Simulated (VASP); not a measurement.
Calculation: LDA (Ceperley-Alder, Perdew-Zunger), VASP's LDA PAW potentials (set 64) (plane waves; VASP).

VASP input:

**KPOINTS**
```
Automatic mesh
0
Gamma
7 7 7
0 0 0
```

### INCAR
```
SYSTEM = TlBr
PREC = Accurate
ENCUT = 520
EDIFF = 1E-7
NELM = 100
ALGO = Normal
LREAL = .FALSE.
LASPH = .TRUE.
ISMEAR = 0
SIGMA = 0.05
LMAXMIX = 4
LWAVE = .FALSE.
LCHARG = .FALSE.
ISIF = 2
```

**POSCAR**
```
TlBr
1
    3.9174886205     0.0000000000     0.0000000000
    0.0000000000     3.9174886205     0.0000000000
    0.0000000000     0.0000000000     3.9174886205
Tl Br
1 1
Direct
  0.0000000000   0.0000000000   0.0000000000
  0.5000000000   0.5000000000   0.5000000000
```

POTCAR, in this order: Tl_d Br (LDA.64 set). Program: vasp_std.

Question: What does the run give for the energy per atom (σ→0), pressure?

Answer: 
- energy per atom (σ→0): -3.269 eV/atom
- pressure: -17.1 kbar

**OSZICAR**
```
...
DAV:   7    -0.654083318485E+01    0.21351E-01   -0.98624E-02   584   0.162E+00    0.954E-01
DAV:   8    -0.653876965099E+01    0.20635E-02   -0.13400E-02   596   0.824E-01    0.140E-01
DAV:   9    -0.653849144547E+01    0.27821E-03   -0.11830E-03   638   0.220E-01    0.529E-02
DAV:  10    -0.653852092593E+01   -0.29480E-04   -0.14615E-04   590   0.723E-02    0.179E-02
DAV:  11    -0.653851490126E+01    0.60247E-05   -0.24730E-05   602   0.352E-02    0.624E-03
DAV:  12    -0.653851508444E+01   -0.18317E-06   -0.14934E-06   620   0.881E-03    0.245E-03
DAV:  13    -0.653851508109E+01    0.33497E-08   -0.41783E-08   328   0.167E-03
   1 F= -.65385151E+01 E0= -.65385151E+01  d E =-.130277E-17
```

The compound is TlBr in the CsCl type structure. This cell is one point of a volume scan, at 1.06 of the reference volume.
